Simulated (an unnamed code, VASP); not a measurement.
# TaN (TaN strained to the junction's net): VASP beside the unnamed code

Aim: how closely do two programs agree when they are given the same cell, functional and k mesh? The cell is generated by rule, not measured, and may not be a known phase. The structure shown is the end of the unnamed-code relaxation below.

Method: plane waves, with VASP 6.6.1 beside it; PBE, in the unnamed code.

## (1) Starting point

Symmetry: I4/mmm, No. 139, tetragonal system. Conventional cell: a = 3.111 Å, b = 3.111 Å, c = 4.425 Å, α = 90.00°, β = 90.00°, γ = 90.00°. Nearest to N lie 6 Ta at 2.20 to 2.21 Å. Nearest to Ta lie 6 N at 2.20 to 2.21 Å. Farther neighbours and most contacts between anions are not listed.

## (2) the unnamed code: relaxation, PBE

The unnamed code runs on its default PAW (the set named soft_2) files.

This run makes the geometry at which the two programs are then compared.

input.yaml reads:

```yaml
crystal:
  lattice:
    - [3.111, 0.0, 0.0]
    - [0.0, 3.111, 0.0]
    - [0.0, 0.0, 4.4342671252]
  atoms:
    - { symbol: "N", position: [0.0, 0.0, 0.0] }
    - { symbol: Ta, position: [0.5, 0.5, 0.0] }
    - { symbol: "N", position: [0.5, 0.5, 0.5] }
    - { symbol: Ta, position: [0.0, 0.0, 0.5] }
kpoints:
  mp_grid: { grid: [12, 12, 7] }
scf:
  occupations: { method: fermi_dirac, width: 0.1 }
  max_iter: 150
hamiltonian:
  xc: pbe
relax:
  f_tol: 0.01
  max_steps: 40
  cell: { fix: [a, b, angles] }
```

Started as:

```
$ dft run input.yaml --threads 4 --pin off --max-ram 12288MiB --backend cpu --events-out ev --progress --plain --runs-dir out
```

Numbers of over 12 decimals in the logs are rounded to 6 here.

The program printed:

```text
Engine: dft, aarch64-unknown-linux-gnu
Pseudopotentials: kind: paw
Pseudopotential: N, paw, valence charge 5, recommended cutoff 420 eV (normal), N.paw
Pseudopotential: Ta, paw, valence charge 13, recommended cutoff 420 eV (normal), Ta.paw
Functional definition: PBE
  parameter kappa = 0.804
  parameter beta = 0.066725
  exchange = pbe_x(kappa = kappa, mu = beta*pi^2/3)
  correlation = pbe_c(beta = beta)
Crystal: 4 atoms, lattice volume = 42.916 Å³
Basis set: ecut = 420 eV, 855 PW (Γ), exchange–correlation on 48×48×60 points (8 copies of the dense FFT grid, shifted against one another)
Bands: 22, of which v1, the nominal top of the filled ones, is band 18 counted from 1 (17 counted from 0)
Symmetry: 32 space group operations
Space group: I4/mmm (ITA 139), of the structure as read, at distance tolerance 3.5e-5 Å
k-points: 112 of 1008
Non-local potential: N, projectors of the file, l = 0: 2, l = 1: 2, l = 2: 1
Non-local potential: Ta, projectors of the file, l = 0: 3, l = 1: 2, l = 2: 2, l = 3: 1
PAW form: soft (Blöchl's): semilocal exchange-correlation on the pseudo side does not see the compensation charge
PAW one-centre angular grid: N, 110 points (default); XC on 64 Gauss nodes
PAW one-centre angular grid: Ta, 590 points (default); XC on 64 Gauss nodes
Initial density: superposition of atomic densities (neutral atoms: chi_scale 0, normalization atom), corrected by the library's trained network
Initial wavefunctions: pseudopotential atomic-orbital guess
Functional: x = pbe(κ = 0.804, μ = 0.219515), c = pbe(β = 0.066725)
SCF iter   1: F=—  HF=-20635.864593 eV  |F-HF|=—  |Δ(HF+E_count)|=         —  Δρ=1.88e-3  dr2=8.82e-4  ethr=1.77e-3  ⟨swp⟩=5.3  Hψ=23426  notcnv=0  defer=4
automatic band count: the SCF goes on with 26 bands, as 22 were too few: the levels above may hold too much charge
preconditioner: auto → Kerker (q_TF=auto, 2.650 Å⁻¹)  [metal: Δε(μ)=0.034 eV  Ē_g=10.954 eV  σ=0.100 eV  W_gap=0.08  n_scr=14 (ndim 8)  ℏωp=25.3 eV  f_vac=0.000  D(μ)=1.75/eV (n_scr^D=14)]
SCF iter   2: F=—  HF=-20635.864514 eV  |F-HF|=—  |Δ(HF+E_count)|=   7.87e-5  Δρ=1.00e-3  dr2=2.02e-4  ethr=2.45e-6  ⟨swp⟩=2.5  Hψ=5834  notcnv=0
SCF iter   3: F=—  HF=-20635.864735 eV  |F-HF|=—  |Δ(HF+E_count)|=   2.21e-4  Δρ=1.74e-4  dr2=8.93e-6  ethr=5.61e-7  ⟨swp⟩=2.1  Hψ=3872  notcnv=0
SCF iter   4: F=—  HF=-20635.864927 eV  |F-HF|=—  |Δ(HF+E_count)|=   1.91e-4  Δρ=5.66e-5  dr2=7.41e-7  ethr=2.48e-8  ⟨swp⟩=2.1  Hψ=4406  notcnv=0
iter 5 did not close the SCF: its close was put off for the readings that it lacked (scf_convergence_deferred on its scf_iter line)
SCF iter   5: F=-20635.864927 eV  HF=-20635.864927 eV  |F-HF|=6.36e-9  |Δ(HF+E_count)|=   6.82e-8  Δρ=6.56e-6  dr2=8.07e-9  ethr=2.06e-9  ⟨swp⟩=2.0  Hψ=4918  notcnv=0
SCF iter   6: F=-20635.864927 eV  HF=-20635.864927 eV  |F-HF|=2.91e-10  |Δ(HF+E_count)|=   7.13e-9  Δρ=1.62e-6  dr2=5.53e-10  ethr=2.24e-11  ⟨swp⟩=2.0  Hψ=8375  notcnv=0
SCF 1 converged in 6 iterations: F = -20635.864927 eV  dr2 = 5.53e-10
  greatest PAW one-centre occupation: 0.999 electrons in one spin orbital (limit 2), on the Ta atom at site 3 (counted from 0), in its partial waves of l = 0
relax step   1: F+E_penalty+E_count = -20635.86492666 eV  Δ(F+E_penalty+E_count) = +0.000e0 eV  max|allowed force component| = 4.058e-29 eV/Å  Δτ_max = 0.0000 Å  P = +1.472 GPa  Ω = 42.916 Å³  fix = [a, b, alpha, beta, gamma]  reactions: a +2.933, b +2.933 GPa  (6 SCF iters, dr2 threshold 1.00e-7 eV, accepted)
[...]
relax step   2: F+E_penalty+E_count = -20635.86560879 eV  Δ(F+E_penalty+E_count) = -6.821e-4 eV  max|allowed force component| = 1.196e-30 eV/Å  Δτ_max = 0.0000 Å  P = +2.199 GPa  Ω = 42.822 Å³  energy of the carried Pulay correction = +2.927e-4 eV  fix = [a, b, alpha, beta, gamma]  reactions: a +3.231, b +3.231 GPa  (6 SCF iters, dr2 threshold 4.00e-7 eV, accepted)
[...]
relax step   3: F+E_penalty+E_count = -20635.86558710 eV  Δ(F+E_penalty+E_count) = +2.168e-5 eV  max|allowed force component| = 2.478e-30 eV/Å  Δτ_max = 0.0000 Å  P = +2.137 GPa  Ω = 42.830 Å³  energy of the carried Pulay correction = +2.677e-4 eV  fix = [a, b, alpha, beta, gamma]  reactions: a +3.206, b +3.206 GPa  (6 SCF iters, dr2 threshold 4.59e-8 eV, accepted)
[...]
relax step   4: F+E_penalty+E_count = -20635.86533348 eV  Δ(F+E_penalty+E_count) = +2.536e-4 eV  max|allowed force component| = 5.941e-30 eV/Å  Δτ_max = 0.0000 Å  P = +2.127 GPa  Ω = 42.830 Å³  fix = [a, b, alpha, beta, gamma]  reactions: a +3.200, b +3.200 GPa  stress off target by 1.82e-2 GPa on what of the cell is left free  SCF on the basis re-selected at this cell (its energy is not comparable with the rows above)  (8 SCF iters)
basis re-selected at this cell: Δ(F+E_penalty+E_count) = +2.536e-4 eV, ΔP = -0.009 GPa vs the last step (what re-selecting the basis moved, of the pressure what is left beyond the Pulay correction that the steps carried, after the strain that the cell walked since its last selection, with what the two solves' SCF thresholds leave and, on support functions, any second-order correction that the steps lacked; it is no m [...]
SCF converged after 8 iterations
Free energy (F): -20635.865333 eV
Harris-Foulkes:  -20635.865333 eV  (|F-HF|=1.09e-11)
Internal energy: -20635.809730 eV  (E = F + TS)
E sigma→0 (E₀):  -20635.837532 eV
Entropy (-TS):   -0.055604 eV (-13.901 meV/atom)
Fermi energy:    21.519640 eV
--- Per-component energies (eV) ---
  E_band       = -93.653078
  E_kinetic    = 1001.779261
  E_local      = -1176.103339  (includes V_loc(G=0)·N_el)
  E_nonlocal   = 119.828446
  E_hartree    = 395.706399
  E_xc         = -560.192603
  E_vxc        = -565.217131  (∫ρ·V_xc dr)
  E_paw        = -17048.598566  (= ΣΔE_a)
  E_vpaw       = -265.353418  (= ΣTr[D̂ρ^β])
  E_aug_tail   = 0.000305  (compensation charges beyond the density's cutoff)
  E_ewald      = -3368.229633
  E_smearing   = -0.055604  (= −TS)
  E_closure    = 0.000000  (closes the sum)
  Σ components = -20635.865333   (vs F -20635.865333, Δ=0.00e0)
--- Forces (eV/Å), atoms counted from 1 ---
  atom   1  N      0.00000000     0.00000000     0.00000000
  atom   2  Ta    -0.00000000    -0.00000000     0.00000000
  atom   3  N      0.00000000     0.00000000     0.00000000
  atom   4  Ta     0.00000000     0.00000000     0.00000000
  max |Σ_I F_I| component: 3.06e-30 eV/Å
--- Stress (GPa, compression-positive) ---
        3.199849       0.000000       0.000000
        0.000000       3.199849      -0.000000
        0.000000      -0.000000      -0.018152
  P = ⅓ Tr σ = 2.1272 GPa (21.272 kbar)
--- Relaxed structure (3 steps of the walk, 3 accepted, 1 SCFs on fresh bases) ---
  F+E_penalty+E_count = -20635.86533348 eV   max|allowed force component| = 5.941e-30 eV/Å   (the final SCF, on the basis selected at the relaxed cell)
  cell:  # Å, volume = 42.8300 Å³
    - [3.111, 0, 0]
    - [0, 3.111, 0]
    - [0, 0, 4.425351]
  atoms:
    - { symbol: N, position: [0, 0, 0] }
    - { symbol: Ta, position: [0.5, 0.5, 0] }
    - { symbol: N, position: [0.5, 0.5, 0.5] }
    - { symbol: Ta, position: [0, 0, 0.5] }
```

Wall time 6.8 s (4 threads of Arm Neoverse V1, shared host); peak memory 0.41 GiB.

In the SCF lines HF is the Harris–Foulkes energy and dr2 the Hartree energy of the density residual, in eV; the loop may stop once dr2 is under the threshold and the program's other checks hold. Hψ counts applications of the Hamiltonian.

## (3) VASP: single point, PBE

The same cell, functional, mesh and smearing now go to VASP, with its own data sets.

Lines of VASP's logs that name or quote its potential files are left out.

INCAR reads:

```
SYSTEM = TaN
PREC = Accurate
ENCUT = 600
EDIFF = 1E-06
NELM = 120
ISMEAR = -1
SIGMA = 0.1
LREAL = .FALSE.
ALGO = Normal
GGA = PE
NBANDS = 22
LASPH = .TRUE.
LORBIT = 11
LWAVE = .FALSE.
LCHARG = .FALSE.
ISIF = 2
GGA_COMPAT = .FALSE.
```

POSCAR reads:

```
TaN
1.0
    3.1110000000      0.0000000000      0.0000000000
    0.0000000000      3.1110000000      0.0000000000
    0.0000000000      0.0000000000      4.4253514278
N Ta
2 2
Direct
    0.0000000000      0.0000000000      0.0000000000
    0.5000000000      0.5000000000      0.5000000000
    0.5000000000      0.5000000000      0.0000000000
    0.0000000000      0.0000000000      0.5000000000
```

KPOINTS reads:

```
Automatic mesh
0
Gamma
12 12 7
0 0 0
```

PAW data sets: N and Ta_pv (PBE family, release 64).

Started as:

```
$ mpirun -np 1 vasp_std
```

The program printed:

```text
[banner, memory and clock lines left out]
running    1 mpi-ranks, on    1 nodes
 distrk:  each k-point on    1 cores,    1 groups
 distr:  one band on    1 cores,    1 groups

 POSCAR found type information on POSCAR N Ta
 POSCAR found :  2 types and       4 ions
 LDA part: xc-table for (Slater+PW92), standard interpolation
 POSCAR, INCAR and KPOINTS ok, starting setup
 FFT: planning ... GRIDC
 FFT: planning ... GRID_SOFT
 FFT: planning ... GRID
 WAVECAR not read
 entering main loop
       N       E                     dE             d eps       ncg     rms          rms(c)
DAV:   1     0.280507948577E+03    0.28051E+03   -0.19428E+04  4928   0.173E+03
DAV:   2    -0.345263309735E+02   -0.31503E+03   -0.30238E+03  5790   0.464E+02
DAV:   3    -0.494765416545E+02   -0.14950E+02   -0.14458E+02  6278   0.927E+01
DAV:   4    -0.497418498872E+02   -0.26531E+00   -0.26228E+00  6022   0.119E+01
DAV:   5    -0.497476637275E+02   -0.58138E-02   -0.58079E-02  6246   0.132E+00    0.335E+01
DAV:   6    -0.438719969061E+02    0.58757E+01   -0.29936E+01  5936   0.370E+01    0.147E+01
DAV:   7    -0.437390328881E+02    0.13296E+00   -0.14431E+00  5750   0.778E+00    0.861E+00
DAV:   8    -0.436964149886E+02    0.42618E-01   -0.23530E-01  5876   0.359E+00    0.867E-01
DAV:   9    -0.436869155704E+02    0.94994E-02   -0.46005E-02  5946   0.122E+00    0.224E-01
DAV:  10    -0.436869294634E+02   -0.13893E-04   -0.42438E-03  6086   0.557E-01    0.992E-02
DAV:  11    -0.436867380722E+02    0.19139E-03   -0.54479E-04  6058   0.171E-01    0.235E-02
DAV:  12    -0.436867356458E+02    0.24263E-05   -0.83902E-05  6156   0.592E-02    0.659E-03
DAV:  13    -0.436867347178E+02    0.92802E-06   -0.37805E-06  5738   0.131E-02
   1 F= -.43686735E+02 E0= -.43658919E+02  d E =-.556316E-01
```

Hardware: 1 MPI rank of Intel Xeon Platinum 8375C at 2.90GHz (Ice Lake), shared host.

Parts of OUTCAR (step 3):

```text
ion  position               nearest neighbor table
   1  0.000  0.000  0.000-   3 2.20   3 2.20   3 2.20   3 2.20   4 2.21   4 2.21
   2  0.500  0.500  0.500-   4 2.20   4 2.20   4 2.20   4 2.20   3 2.21   3 2.21
   3  0.500  0.500  0.000-   1 2.20   1 2.20   1 2.20   1 2.20   2 2.21   2 2.21   4 3.12   4 3.12
                             4 3.12   4 3.12   4 3.12   4 3.12   4 3.12   4 3.12
   4  0.000  0.000  0.500-   2 2.20   2 2.20   2 2.20   2 2.20   1 2.21   1 2.21   3 3.12   3 3.12
                             3 3.12   3 3.12   3 3.12   3 3.12   3 3.12   3 3.12

  LATTYP: Found a simple tetragonal cell.
 ALAT       =     3.1110000000
 C/A-ratio  =     1.4224851905

 Subroutine GETGRP returns: Found 16 space group operations
 (whereof 16 operations were pure point group operations)

The static configuration has the point symmetry D_4h.

 Found    112 irreducible k-points:

   k-points           NKPTS =    112   k-points in BZ     NKDIM =    112   number of bands    NBANDS=     22

   dimension x,y,z NGX =    28 NGY =   28 NGZ =   36
   dimension x,y,z NGXF=    56 NGYF=   56 NGZF=   72

   ENCUT  =  600.0 eV  44.10 Ry    6.64 a.u.   6.21  6.21  8.84*2*pi/ulx,y,z

   NELECT =      32.0000    total number of electrons

 k-points in reciprocal lattice and weights: Automatic mesh
   0.00000000  0.00000000  0.00000000       0.001
   0.08333333  0.00000000  0.00000000       0.004
   0.16666667  0.00000000  0.00000000       0.004
   0.25000000  0.00000000  0.00000000       0.004
   0.33333333  0.00000000  0.00000000       0.004
   0.41666667  0.00000000  0.00000000       0.004
   0.50000000  0.00000000  0.00000000       0.002
   0.08333333  0.08333333  0.00000000       0.004
   0.16666667  0.08333333  0.00000000       0.008
[...]
0.50000000  0.41666667  0.42857143       0.008
   0.50000000  0.50000000  0.42857143       0.002

 average (electrostatic) potential at core
       1 -61.3192       2 -61.3192       3 -34.9241       4 -34.9241

 E-fermi :   9.4418

 k-point     1 :       0.0000    0.0000    0.0000
  band No.  band energies     occupation
    ...
     15       5.6664      2.00000
     16       7.3352      2.00000
     17       7.4037      2.00000
     18       7.4037      2.00000
     19       9.4802      0.81034
     20       9.5705      0.43264
     21      10.9326      0.00000
     22      11.5590      0.00000

 k-point     2 :       0.0833    0.0000    0.0000
  band No.  band energies     occupation
    ...
     14       5.3040      2.00000
     15       5.3730      2.00000
     16       7.4810      2.00000
     17       7.5975      2.00000
     18       7.7088      2.00000
     19       9.6717      0.18240
     20      10.2005      0.00101
     21      11.3281      0.00000
     22      11.9880      0.00000

 k-point     3 :       0.1667    0.0000    0.0000
  band No.  band energies     occupation
    ...
     14       4.7936      2.00000
     15       6.1457      2.00000
     16       7.7104      2.00000
     17       8.0021      2.00000
     18       8.4392      1.99991
     19      10.0172      0.00632
     20      11.5884      0.00000
     21      12.3733      0.00000
     22      12.4481      0.00000

  Total        1.0424757      1.0424757      0.1822455      0.0000000     -0.0000000      0.0000000
  in kB       38.9967782     38.9967782      6.8174144      0.0000000     -0.0000000      0.0000000
  external PRESSURE =      28.2703236 kB  Pullay stress =       0.0000000 kB

  energy-cutoff  :      600.00
  volume of cell :       42.83
      direct lattice vectors                 reciprocal lattice vectors
     3.111000000  0.000000000  0.000000000     0.321440051  0.000000000  0.000000000
     0.000000000  3.111000000  0.000000000     0.000000000  0.321440051  0.000000000
     0.000000000  0.000000000  4.425351428     0.000000000  0.000000000  0.225970754

 POSITION                                       TOTAL-FORCE (eV/Angst)
 -----------------------------------------------------------------------------------
      0.00000      0.00000      0.00000        -0.000000     -0.000000      0.000000
      1.55550      1.55550      2.21268         0.000000      0.000000      0.000000
      1.55550      1.55550      0.00000         0.000000      0.000000     -0.000000
      0.00000      0.00000      2.21268        -0.000000     -0.000000      0.000000
 -----------------------------------------------------------------------------------
    total drift:                                0.000000      0.000000      0.000000

  FREE ENERGIE OF THE ION-ELECTRON SYSTEM (eV)
  ---------------------------------------------------
  free  energy   TOTEN  =       -43.6867347178 eV

  energy  without entropy=      -43.6311031105  energy(sigma->0) =      -43.65891891

 total charge
# of ion       s       p       d       tot
------------------------------------------
    1        1.226   2.527   0.000   3.753
    2        1.226   2.527   0.000   3.753
    3        0.272   6.217   2.440   8.928
    4        0.272   6.217   2.440   8.928
--------------------------------------------------
tot          2.995  17.489   4.880  25.364

[... 3 further parts left out ...]
```

The run ends at a pressure of 2.83 GPa.

## (4) Side by side

Known differences besides the potentials themselves: the data sets hold 36 valence electrons in the unnamed code (on its default PAW (the set named soft_2) files) and 32 in VASP; the cutoff is 420 eV in the unnamed code and 600 eV in VASP; the unnamed code's pressure holds a Pulay correction, VASP's none. Total energies have different zeros and are not compared.

Compared:

| quantity | unnamed code | VASP | difference |
| --- | --- | --- | --- |
| pressure (GPa) | 2.13 | 2.83 | -0.70 |

## (5) Results

| Property | Result |
| --- | --- |
| difference in pressure (single point, PBE) | -0.70 GPa |

What this shows: The difference in pressure is -0.70 GPa (single point, PBE), within the 1 GPa picked in this series as the mark of a large difference. The data sets hold unlike numbers of valence electrons (36 in the unnamed code and 32 in VASP), so part of the differences may come from the potentials. Such differences can come from data sets, numerical settings and the points named under the comparisons, not from the functional's error against experiment.

[Lines on the potential files, build, host, timing and source positions are cut from VASP's logs without a mark.]

[Logs are printed without paths, hosts, clocks, repeated set-up lines and the standing remarks that a program may print on its own settings, such as how far it seeks lower states.]

[Hosts, paths, dates, database ids (printed as entryN), source tags and the programs' standing remarks are cut or masked in the printed files.]

[VASP runs that did not converge can be left out without a line of their own.]
